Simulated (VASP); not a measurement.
A convergence study with VASP on Bi (space group R-3m): a few settings are varied, all else stays as given below, so the limit is that of these other settings.

```
CELL_PARAMETERS angstrom
      4.14499    -2.26363     0.00000
      4.14499     2.26363     0.00000
      2.90880     0.00000     3.72073
ATOMIC_POSITIONS crystal
  Bi 0.23824 0.23824 0.23824
  Bi 0.76600 0.76600 0.76600
```

Calculation: PBEsol GGA, VASP's PBE PAW potentials (set 64) (plane waves; VASP). The last row used: 300 eV cut-off, 9×9×9 Γ-centred mesh, Gaussian smearing of 0.10 eV, potentials Bi_d.

```tsv
setting	E (eV/atom)	pressure (GPa)	largest force (eV/Å)	irreducible k-points
NBANDS = 15	-4.3057	-1.04	0.042	85
NBANDS = 16	-4.3060	-1.02	0.032	85
NBANDS = 17	-4.3060	-1.04	0.033	85
NBANDS = 18	-4.3060	-1.04	0.033	85
NBANDS = 19	-4.3060	-1.04	0.033	85
NBANDS = 21	-4.3060	-1.04	0.033	85
NBANDS = 25	-4.3060	-1.04	0.033	85
NBANDS = 31	-4.3060	-1.03	0.033	85
NBANDS = 47	-4.3060	-1.04	0.032	85
```

VASP warned of too few bands at NBANDS = 15; NBANDS = 16.

Left out are rungs that failed or repeat a setting and relaxations that didn't move; long series are thinned to 24 rows.

The structure is a typed Bi crystal (space group no. 166). The cell was not relaxed at this level. Spin–orbit coupling was left out.
